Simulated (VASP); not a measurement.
Method: r2SCAN meta-GGA, VASP's PBE PAW potentials (set 64) (plane waves; VASP).

A VASP calculation is set up with these files.

**KPOINTS**
```
Automatic mesh
0
Gamma
7 7 1
0 0 0
```

POSCAR:
```
Ta(111) slab
1
    4.6744007892     0.0000000000     0.0000000000
   -2.3371998938     4.0481495434     0.0000000000
    0.0000000000     0.0000000000    24.5656720919
Ta
10
Direct
  0.0000000000   0.0000000000   0.3324827735
  0.6666670000   0.3333330000   0.3659961588
  0.3333330000   0.6666670000   0.3977706585
  0.0000000000   0.0000000000   0.4380704325
  0.6666670000   0.3333330000   0.4805592708
  0.3333330000   0.6666670000   0.5194407292
  0.0000000000   0.0000000000   0.5619295675
  0.6666670000   0.3333330000   0.6022293415
  0.3333330000   0.6666670000   0.6340038412
  0.0000000000   0.0000000000   0.6675172265
```

### INCAR
```
# general
SYSTEM  = Ta(111) slab
PREC    = Normal
ENCUT   = 400
LREAL   = .False.
LASPH   = .True.

# electronic loop
EDIFF   = 1E-6
NELM    = 100
NELMIN  = 4
ALGO    = Normal
LMAXMIX = 6
LMIXTAU = .True.

# smearing
ISMEAR  = 1
SIGMA   = 0.1

# functional
METAGGA = R2SCAN

# output
LWAVE   = .False.
LCHARG  = .False.
LORBIT  = 11
LVHAR   = .True.

# other
LDIPOL  = .True.
IDIPOL  = 3
DIPOL   = 0.5 0.5 0.5
```

POTCAR, in this order: Ta_pv (PBE.64 set). Program: vasp_std. Read from the step before: WAVECAR.

The resulting files:

OUTCAR:
```
 ion  position               nearest neighbor table
   1  0.000  0.000  0.332-   4 2.59   2 2.82   2 2.82   2 2.82   3 3.14   3 3.14   3 3.14
   2  0.667  0.333  0.366-   3 2.81   3 2.81   3 2.81   5 2.81   1 2.82   1 2.82   1 2.82   4 3.23
                             4 3.23   4 3.23
   3  0.333  0.667  0.398-   2 2.81   2 2.81   2 2.81   4 2.87   4 2.87   4 2.87   6 2.99   1 3.14
                             1 3.14   1 3.14   5 3.38   5 3.38   5 3.38
   4  0.000  0.000  0.438-   1 2.59   3 2.87   3 2.87   3 2.87   5 2.89   5 2.89   5 2.89   7 3.04
                             2 3.23   2 3.23   2 3.23   6 3.36   6 3.36   6 3.36
   5  0.667  0.333  0.481-   2 2.81   6 2.86   6 2.86   6 2.86   4 2.89   4 2.89   4 2.89   8 2.99
                             7 3.36   7 3.36   7 3.36   3 3.38   3 3.38   3 3.38
   6  0.333  0.667  0.519-   9 2.81   5 2.86   5 2.86   5 2.86   7 2.89   7 2.89   7 2.89   3 2.99
                             4 3.36   4 3.36   4 3.36   8 3.38   8 3.38   8 3.38
   7  0.000  0.000  0.562-  10 2.59   8 2.87   8 2.87   8 2.87   6 2.89   6 2.89   6 2.89   4 3.04
                             9 3.23   9 3.23   9 3.23   5 3.36   5 3.36   5 3.36
   8  0.667  0.333  0.602-   9 2.81   9 2.81   9 2.81   7 2.87   7 2.87   7 2.87   5 2.99  10 3.14
                            10 3.14  10 3.14   6 3.38   6 3.38   6 3.38
   9  0.333  0.667  0.634-   8 2.81   8 2.81   8 2.81   6 2.81  10 2.82  10 2.82  10 2.82   7 3.23
                             7 3.23   7 3.23
  10  0.000  0.000  0.668-   7 2.59   9 2.82   9 2.82   9 2.82   8 3.14   8 3.14   8 3.14
  LATTYP: Found a hexagonal cell.
 ALAT       =     4.6744007892
 C/A-ratio  =     5.2553628154
 Subroutine PRICEL returns:
 Original cell was already a primitive cell.
 Subroutine GETGRP returns: Found 12 space group operations
The static configuration has the point symmetry D_3d.
The dynamic configuration has the point symmetry D_3d.
 Subroutine INISYM returns: Found 12 space group operations
 Subroutine IBZKPT returns following result:
 Found      8 irreducible k-points:

 Following reciprocal coordinates:
            Coordinates               Weight
  0.000000  0.000000  0.000000      1.000000
  0.142857  0.000000  0.000000      6.000000
  0.285714  0.000000  0.000000      6.000000
  0.428571  0.000000  0.000000      6.000000
  0.142857  0.142857  0.000000      6.000000
  0.285714  0.142857  0.000000     12.000000
  0.428571  0.142857  0.000000      6.000000
...
```

OSZICAR:
```
       N       E                     dE             d eps       ncg     rms          rms(c)
DAV:   1    -0.478646984087E+03   -0.47865E+03   -0.14867E-05  1030   0.218E-02    0.701E-03
DAV:   2    -0.478646995147E+03   -0.11060E-04   -0.99636E-05  1212   0.576E-02    0.191E-02
DAV:   3    -0.478646977724E+03    0.17423E-04   -0.55417E-05  1146   0.461E-02    0.179E-03
DAV:   4    -0.478646987647E+03   -0.99230E-05   -0.37667E-06   832   0.889E-03    0.711E-04
DAV:   5    -0.478646984506E+03    0.31418E-05   -0.75691E-07   668   0.620E-03    0.434E-04
DAV:   6    -0.478646984225E+03    0.28063E-06   -0.30377E-07   654   0.395E-03
   1 F= -.47864698E+03 E0= -.47865223E+03  d E =0.157442E-01
```

OUTCAR:
```
------------------------ aborting loop because EDIFF is reached ----------------------------------------
  FORCE on cell =-STRESS in cart. coord.  units (eV):
  Direction    XX          YY          ZZ          XY          YZ          ZX
  --------------------------------------------------------------------------------------
  Total       -5.1810425     -5.1810417     -5.2978857     -0.0000006      0.0000000      0.0000000
  in kB      -17.8573327    -17.8573302    -18.2600525     -0.0000022      0.0000000      0.0000000
  external PRESSURE =     -17.9915718 kB  Pullay stress =       0.0000000 kB
  volume of cell :      464.85
      direct lattice vectors                 reciprocal lattice vectors
     4.674400789  0.000000000  0.000000000     0.213931164  0.123513197  0.000000000
    -2.337199894  4.048149543  0.000000000     0.000000000  0.247026447  0.000000000
     0.000000000  0.000000000 24.565672092     0.000000000  0.000000000  0.040707211
 POSITION                                       TOTAL-FORCE (eV/Angst)
 -----------------------------------------------------------------------------------
      0.00000      0.00000      8.16766         0.000000     -0.000000      0.077957
      2.33720      1.34938      8.99094        -0.000000     -0.000000      0.331922
     -0.00000      2.69877      9.77150        -0.000000      0.000000     -0.165996
      0.00000      0.00000     10.76149         0.000000     -0.000000      1.015613
      2.33720      1.34938     11.80526         0.000000     -0.000000      0.118235
     -0.00000      2.69877     12.76041        -0.000000      0.000000     -0.118235
      0.00000      0.00000     13.80418         0.000000      0.000000     -1.015613
      2.33720      1.34938     14.79417         0.000000     -0.000000      0.165996
     -0.00000      2.69877     15.57473        -0.000000      0.000000     -0.331922
      0.00000      0.00000     16.39801        -0.000000      0.000000     -0.077957
 -----------------------------------------------------------------------------------
    total drift:                                0.000000      0.000000      0.000000
  FREE ENERGIE OF THE ION-ELECTRON SYSTEM (eV)
  ---------------------------------------------------
  free  energy   TOTEN  =      -478.6469842250 eV

  energy  without entropy=     -478.6627283951  energy(sigma->0) =     -478.65223228

 total charge

# of ion       s       p       d       tot
------------------------------------------
    1        0.411   6.039   2.467   8.917
    2        0.408   6.126   2.468   9.003
    3        0.377   6.174   2.326   8.877
    4        0.383   6.200   2.367   8.949
    5        0.375   6.166   2.372   8.913
    6        0.375   6.166   2.372   8.913
    7        0.383   6.200   2.367   8.949
    8        0.377   6.174   2.326   8.877
    9        0.408   6.126   2.468   9.003
   10        0.411   6.039   2.467   8.917
--------------------------------------------------
tot          3.908  61.411  24.000  89.319
```
(Selected blocks of OUTCAR.)

This is a static run: the electronic loop converged, but the atoms are held at positions that aren't relaxed, with forces of up to 1.0 eV/Å.

The cell is a thin slab with vacuum, built from Ta (bcc): (111) face.
